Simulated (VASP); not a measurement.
# CoSi2 in VASP: further runs, part 2 of 2

VASP 6.6.1. Earlier steps stand in the parts before.

### 4 Single point, PBE

Input file INCAR:

```
PREC = Accurate
ENCUT = 400
EDIFF = 1E-6
ISMEAR = -1
SIGMA = 0.0853
LREAL = Auto
LASPH = T
NELM = 120
ALGO = Normal
ISIF = 2
LWAVE = F
LCHARG = F
GGA = PE
ISYM = -1
NBANDS = 86
GGA_COMPAT = F
```

Input file KPOINTS:

```
explicit points
1
Reciprocal
  0.25000000   0.25000000   0.25000000 1
```

Input file POSCAR:

```
CoSi2
1.0
    7.4169260000     -0.1672480000     -0.1219080000
   -0.1672480000      7.1745680000      0.0683210000
   -0.1219080000      0.0683210000      6.7525770000
Si Co
16 8
Direct
    0.5655101316      0.7064371697      0.8041440646
    0.0197491633      0.5586636806      0.3962389647
    0.1107706846      0.0495782350      0.7596311154
    0.7944101049      0.7546522984      0.0719876793
    0.4832588080      0.3783546574      0.7956389903
    0.7792683259      0.0576000516      0.3582292731
    0.8320013588      0.8703792424      0.6458995494
    0.7112421483      0.4136322223      0.5155709207
    0.3516441374      0.5025357464      0.4273341109
    0.1267947164      0.0985211845      0.4118971504
    0.1180975544      0.6668201756      0.9987981204
    0.8549706164      0.3961629687      0.0697438189
    0.6558508545      0.1342822885      1.0098993563
    0.4954990255      0.8634186945      0.3566997706
    0.3664892644      0.9321150406     -0.0456542826
    0.1591854462      0.3478767083      0.9572217680
    0.2108091271      0.7392453619      0.6563177786
    0.9734585283      0.0756729820      0.0928709630
    0.8443623933      0.1822220944      0.7329388373
    0.1355393826      0.3307184828      0.6102435141
    0.1834527740      0.8286650498      0.2794654746
    0.5259535001      0.0270737747      0.7103238115
    0.5867155696      0.3657826696      0.2175373467
    0.8689593778      0.5730490161      0.7412155119
```

Potentials or basis: VASP PAW PBE potentials, release 64 (Si, Co).

Started as:

```bash
$ cat potpaw_PBE.64/Si/POTCAR potpaw_PBE.64/Co/POTCAR > POTCAR
$ mpirun -np 1 vasp_std > vasp.out
```

OUTCAR:

```text
PREC = Accurate
   ENCUT = 400
   EDIFF = 1E-6
   ISMEAR = -1
   LREAL = Auto
   LASPH = T
   NELM = 120
   ISIF = 2
   GGA = PE
   ISYM = -1

 ion  position               nearest neighbor table
   1  0.566  0.706  0.804-  22 2.40   5 2.41   4 2.46  15 2.49   7 2.51  24 2.54  17 2.80   8 3.15

   2  0.020  0.559  0.396-  20 2.33  21 2.38   9 2.51  17 2.55   8 2.62  24 2.63  12 2.74  11 2.89
                             4 3.07
   3  0.111  0.050  0.760-  19 2.23  20 2.24  10 2.37  15 2.44   7 2.49  17 2.50  18 2.52  16 2.55
                            22 3.12
   4  0.794  0.755  0.072-   1 2.46  11 2.58  18 2.61  12 2.63  24 2.70   6 2.95  13 2.97   7 3.00
                             2 3.07  14 3.12
   5  0.483  0.378  0.796-   1 2.41   8 2.58  13 2.60  22 2.63  16 2.67   9 2.79  20 2.84  23 2.93
                            19 3.13
   6  0.779  0.058  0.358-  18 2.34   7 2.37  14 2.47  13 2.55  10 2.60  19 2.72  23 2.82   8 2.86
                             4 2.95  22 3.08  12 3.13
   7  0.832  0.870  0.646-  24 2.24  19 2.32   6 2.37   3 2.49   1 2.51  22 2.63   4 3.00  17 3.00
                            14 3.12  10 3.13
   8  0.711  0.414  0.516-  24 2.20  23 2.21  19 2.42   5 2.58   2 2.62   9 2.81   6 2.86   1 3.15

   9  0.352  0.503  0.427-  20 2.35   2 2.51  23 2.53  17 2.60   5 2.79  14 2.79   8 2.81  21 2.85

  10  0.127  0.099  0.412-  20 2.16  21 2.21   3 2.37  18 2.41   6 2.60  17 3.11   7 3.13
  11  0.118  0.667  0.999-  21 2.27  16 2.35  17 2.47  24 2.57   4 2.58  15 2.61  12 2.74   2 2.89

  12  0.855  0.396  0.070-  23 2.26  13 2.37  16 2.45  18 2.50  24 2.54   4 2.63  11 2.74   2 2.74
                            19 2.77   6 3.13
  13  0.656  0.134  0.010-  23 2.28  22 2.34  12 2.37  19 2.38  18 2.46   6 2.55  15 2.56   5 2.60
                             4 2.97
  14  0.495  0.863  0.357-  21 2.36   6 2.47  22 2.68   9 2.79  15 2.89  17 3.07   7 3.12   4 3.12

  15  0.366  0.932  0.954-  22 2.14   3 2.44   1 2.49  13 2.56  11 2.61  17 2.67  21 2.70  14 2.89

  16  0.159  0.348  0.957-  11 2.35  20 2.35  12 2.45  18 2.51   3 2.55   5 2.67  19 2.96  24 3.06

  17  0.211  0.739  0.656-  11 2.47   3 2.50   2 2.55   9 2.60  21 2.62  15 2.67   1 2.80  24 2.82
                            20 2.98   7 3.00  22 3.07  14 3.07  10 3.11
[... 142 lines left out ...]
   LEPSILON=     F    determine dielectric tensor
   LRPA    =     F    only Hartree local field effects (RPA)
 non-spin polarized calculation
  energy-cutoff  :      400.00
  volume of cell :      359.00
 maximum number of plane-waves:      6521
 NGX is ok and might be reduce to    48
   NGX = 25   NGY = 23   NGZ = 23

 number of electron     136.0000004 magnetization

 Free energy of the ion-electron system (eV)
  ---------------------------------------------------
  ext. energy  EPLUGINS =         0.00000000
  ---------------------------------------------------
  free energy    TOTEN  =      -139.22559531 eV

  energy without entropy =     -138.71670538  energy(sigma->0) =     -138.97115034

 E-fermi :   8.2820     XC(G=0): -11.0650

 val. band max:        8.2762748982   @ k =   0.2500   0.2500   0.2500
 cond. band min:       8.4067126555   @ k =   0.2500   0.2500   0.2500
 fundamental gap:      0.1304377573
 Fermi energy:         8.2819659864

 k-point     1 :       0.2500    0.2500    0.2500
  band No.  band energies     occupation
      1      -3.9075      2.00000
      2      -2.8818      2.00000
      3      -2.7746      2.00000
      4      -2.3339      2.00000
      5      -1.3405      2.00000
      6      -1.0530      2.00000
[... 72 lines left out ...]
     79      10.0176      0.00000
     80      10.2182      0.00000
 [bands above 80 left out]

------------------------ aborting loop because EDIFF is reached ----------------------------------------

  FORCE on cell =-STRESS in cart. coord.  units (eV):
  Direction    XX          YY          ZZ          XY          YZ          ZX
  --------------------------------------------------------------------------------------
  -------------------------------------------------------------------------------------
  Total      -18.2799447    -15.9069227    -19.6137653      5.0114887      0.2614525      3.8676381
  in kB      -81.5815645    -70.9910047    -87.5342725     22.3657729      1.1668365     17.2608817
  external PRESSURE =     -80.0356139 kB  Pullay stress =       0.0000000 kB

 VOLUME and BASIS-vectors are now :
 -----------------------------------------------------------------------------
  energy-cutoff  :      400.00
  volume of cell :      359.00
      direct lattice vectors                 reciprocal lattice vectors
     7.416926000 -0.167248000 -0.121908000     0.134936682  0.003122643  0.002404492
    -0.167248000  7.174568000  0.068321000     0.003122643  0.139466907 -0.001354719
    -0.121908000  0.068321000  6.752577000     0.002404492 -0.001354719  0.148148726

 POSITION                                       TOTAL-FORCE (eV/Angst)
 -----------------------------------------------------------------------------------
      3.97816      5.02874      5.40937        -0.123894     -0.287557     -0.311148
      0.00474      4.03194      2.71139         0.142183      0.893724      0.445129
      0.72068      0.38908      5.11935         0.968453     -1.142703      1.302309
      5.75709      5.28636      0.44082         0.040662      0.061553      0.379653
      3.42402      2.68807      5.33955        -0.688732     -0.317861     -0.317741
      5.72647      0.30740      2.32791        -0.874386      0.716271      0.021580
[... 16 lines left out ...]
      4.26393      2.54107      1.42240        -0.496827      0.069971     -0.224130
      6.25881      4.01669      4.93833         1.032709      0.496480      0.590851
 -----------------------------------------------------------------------------------
    total drift:                                0.005127      0.002564     -0.004880

  FREE ENERGIE OF THE ION-ELECTRON SYSTEM (eV)
  ---------------------------------------------------
  free  energy   TOTEN  =      -139.2255953063 eV

  energy  without entropy=     -138.7167053832  energy(sigma->0) =     -138.97115034
```

Run time: 62 s. Hardware: 1 thread of Intel Xeon 6975P-C (Granite Rapids), shared host; peak memory 0.31 GiB.

Results:

```yaml
Free_energy: -139.2256 eV
Pressure: -8.0 GPa
Largest_force: 2.611 eV/Å
```

Forces in eV/Å, atoms in the order of the input:
```
Si  -0.124 -0.288 -0.311
Si   0.142  0.894  0.445
Si   0.968 -1.143  1.302
Si   0.041  0.062  0.380
Si  -0.689 -0.318 -0.318
Si  -0.874  0.716  0.022
Si  -0.131  0.201 -0.085
Si  -0.286 -1.011 -0.114
Si   0.565  0.362  0.022
Si   0.100 -0.373 -1.691
Si   0.087  0.554 -0.734
Si   0.439  0.344  0.054
Si   0.082 -0.715 -0.270
Si  -0.837 -0.136  0.263
Si  -1.759 -0.834  1.740
Si  -0.173 -1.134  0.057
Co   0.196  0.321  0.331
Co  -0.467  0.542 -0.380
Co  -0.538  0.457  0.080
Co   0.760  1.820  0.263
Co   1.182 -0.567 -0.652
Co   0.781 -0.322 -0.772
Co  -0.497  0.070 -0.224
Co   1.033  0.496  0.591
```

Levels at points of the mesh, in eV from the Fermi level:
| k point | band 65 | band 66 | band 67 | band 68 | band 69 | band 70 | band 71 | band 72 | band 73 | band 74 |
| --- | --- | --- | --- | --- | --- | --- | --- | --- | --- | --- |
| (0.25, 0.25, 0.25) | -0.31 | -0.19 | -0.08 | -0.06 | -0.01 | 0.12 | 0.34 | 0.52 | 0.64 | 0.77 |

Caveat: the atoms stand as in a frame of molecular dynamics.

### 5 Overview

| task | cell | cutoff (eV) | smearing | mended | pressure (GPa) | largest force (eV/Å) |
| --- | --- | --- | --- | --- | --- | --- |
| molecular dynamics | as given, atomic positions A | 520 | fermi-dirac 0.05 eV | - | - | - |
| single point | as given, atomic positions B | 400 | fermi-dirac 0.0853 eV | yes | -6.2 | 3.42 |
| single point | as given, atomic positions C | 400 | fermi-dirac 0.0853 eV | yes | -8.0 | 2.61 |

Alike in all rows: level PBE; potentials or basis VASP PAW PBE potentials, release 64 (Si, Co); no spin polarisation; k mesh 1 × 1 × 1, shifted.

Caveats: some runs use coarse meshes; the atoms stand as in a frame of molecular dynamics (at least some runs); the run has no spin polarisation (at least some runs).

Total energies depend on the potentials used, so only differences within one code and one set of settings carry meaning.
